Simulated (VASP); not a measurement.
Method: SCAN meta-GGA, VASP's PBE PAW potentials (set 64) (plane waves; VASP 6.6.1).

VASP ran on this input.

File POSCAR:
```
In atom
13.0
  0.9230769231   0.0000000000   0.0000000000
  0.0000000000   0.9615384615   0.0000000000
  0.0000000000   0.0000000000   1.0000000000
In
1
Direct
  0.0000000000   0.0000000000   0.0000000000
```

**KPOINTS**
```
Regular mesh
0
G
 1 1 1
```

INCAR:
```
! general
SYSTEM =In atom
PREC   =Normal
ENCUT  =520   ! plane-wave cut-off (eV)
LREAL  =.FALSE.   ! projection in real space or not
LASPH  =.TRUE.   ! aspherical one-centre terms
ISYM   =0

! electronic loop
EDIFF  =1E-6   ! SCF stop (eV)
NELM   =200   ! most electronic steps
ALGO   =All   ! all-band CG
LMAXMIX=4
LMIXTAU=.TRUE.

! smearing
ISMEAR =0
SIGMA  =0.01   ! width (eV)

! functional
METAGGA=SCAN

! spin
ISPIN  =2   ! spin-polarised
MAGMOM =1
NUPDOWN=1

! output
LWAVE  =.FALSE.
LCHARG =.FALSE.
LORBIT =10
```

POTCAR, in this order: In_d (PBE.64 set). Program: vasp_gam. Read from the step before: WAVECAR.

The run wrote:

File OSZICAR:
```
       N       E                     dE             d eps       ncg     rms           ort
SDA:   1    -0.308521397784E+02   -0.30852E+02    0.00000E+00    11   0.581E-01   0.000E+00
CGA:   2    -0.308659207020E+02   -0.13781E-01   -0.13539E-01    11   0.219E-01   0.754E-02
CGA:   3    -0.308708825011E+02   -0.49618E-02   -0.49634E-02    11   0.104E-01   0.526E-03
SDA:   4    -0.308722760328E+02   -0.13935E-02   -0.15821E-02    11   0.315E-02   0.346E-02
SDA:   5    -0.308727171283E+02   -0.44110E-03   -0.50765E-03    11   0.160E-02   0.184E-02
SDA:   6    -0.308728800430E+02   -0.16291E-03   -0.22940E-03    11   0.124E-02   0.131E-02
SDA:   7    -0.308729156265E+02   -0.35584E-04   -0.12936E-03    11   0.109E-02   0.111E-02
SDA:   8    -0.308729271410E+02   -0.11515E-04   -0.10016E-03    11   0.100E-02   0.100E-02
 trl   9    -0.308729169734E+02    0.10168E-04   -0.92385E-03    11   0.100E-02   0.931E-03
SDA:  10    -0.308729081554E+02    0.18986E-04   -0.92385E-03    11   0.946E-03   0.895E-03
 trl  11    -0.308728811058E+02    0.27050E-04   -0.77442E-03    11   0.946E-03   0.884E-03
SDA:  12    -0.308728648283E+02    0.43327E-04   -0.77442E-03    11   0.891E-03   0.853E-03
 trl  13    -0.308728276064E+02    0.37222E-04   -0.63913E-03    11   0.891E-03   0.837E-03
SDA:  14    -0.308728069472E+02    0.57881E-04   -0.63913E-03    11   0.823E-03   0.809E-03
 trl  15    -0.308727694480E+02    0.37499E-04   -0.53272E-03    11   0.823E-03   0.775E-03
SDA:  16    -0.308727477235E+02    0.59224E-04   -0.53272E-03    11   0.747E-03   0.752E-03
 trl  17    -0.308727476965E+02    0.27060E-07   -0.50444E-03    11   0.747E-03   0.747E-03
SDA:  18    -0.308727476831E+02    0.40402E-07   -0.50444E-03    11   0.794E-03   0.747E-03
   1 F= -.30872748E+02 E0= -.30872748E+02  d E =-.179414E-19  mag=     1.0000
```

File OUTCAR:
```
------------------------ aborting loop because EDIFF is reached ----------------------------------------
  FORCE on cell =-STRESS in cart. coord.  units (eV):
  Direction    XX          YY          ZZ          XY          YZ          ZX
  --------------------------------------------------------------------------------------
  Total       -0.0066871      0.0832666     -0.0079467     -0.0000176      0.0000370      0.0000910
  in kB       -0.0054943      0.0684143     -0.0065293     -0.0000145      0.0000304      0.0000748
  external PRESSURE =       0.0187969 kB  Pullay stress =       0.0000000 kB
  volume of cell :     1950.00
      direct lattice vectors                 reciprocal lattice vectors
    12.000000000  0.000000000  0.000000000     0.083333333  0.000000000  0.000000000
     0.000000000 12.500000000  0.000000000     0.000000000  0.080000000  0.000000000
     0.000000000  0.000000000 13.000000000     0.000000000  0.000000000  0.076923077
 POSITION                                       TOTAL-FORCE (eV/Angst)
 -----------------------------------------------------------------------------------
      0.00000      0.00000      0.00000        -0.000019      0.000002     -0.000001
 -----------------------------------------------------------------------------------
    total drift:                               -0.000019      0.000002     -0.000001
  FREE ENERGIE OF THE ION-ELECTRON SYSTEM (eV)
  ---------------------------------------------------
  free  energy   TOTEN  =       -30.8727476831 eV

  energy  without entropy=      -30.8727476831  energy(sigma->0) =      -30.87274768

 total charge

# of ion       s       p       d       tot
------------------------------------------
    1        1.126   0.253   9.826  11.205

 magnetization (x)

# of ion       s       p       d       tot
------------------------------------------
    1       -0.008   0.253  -0.002   0.243
```
(Selected blocks of OUTCAR.)

File OUTCAR:
```
 val. band max:       -2.8759659665   @ k =   0.0000   0.0000   0.0000

 cond. band min:      -2.3125809729   @ k =   0.0000   0.0000   0.0000


 Fermi energy:        -2.7617033717

 spin component 1

 k-point     1 :       0.0000    0.0000    0.0000
  band No.  band energies     occupation
      1     -19.0635      1.00000
      2     -19.0622      1.00000
      3     -18.8786      1.00000
      4     -18.8751      1.00000
      5     -18.7719      1.00000
      6      -8.5395      1.00000
      7      -2.8760      1.00000
      8      -2.3126      0.00000
      9      -2.3111      0.00000
     10       0.0982      0.00000
     11       1.0252      0.00000

 Fermi energy:        -7.8982789494

 spin component 2

 k-point     1 :       0.0000    0.0000    0.0000
  band No.  band energies     occupation
      1     -19.0689      1.00000
      2     -19.0640      1.00000
      3     -18.7843      1.00000
      4     -18.7774      1.00000
      5     -18.6840      1.00000
      6      -7.9905      1.00000
      7      -1.8759      0.00000
      8      -1.8746      0.00000
      9      -1.0416      0.00000
     10      -0.0855      0.00000
     11       0.9182      0.00000
```

The atom may not be in its lowest state. Unless said otherwise, spin-orbit coupling is left out, though it shifts the bands of the heavy elements here.

The cell is a free atom in a box.
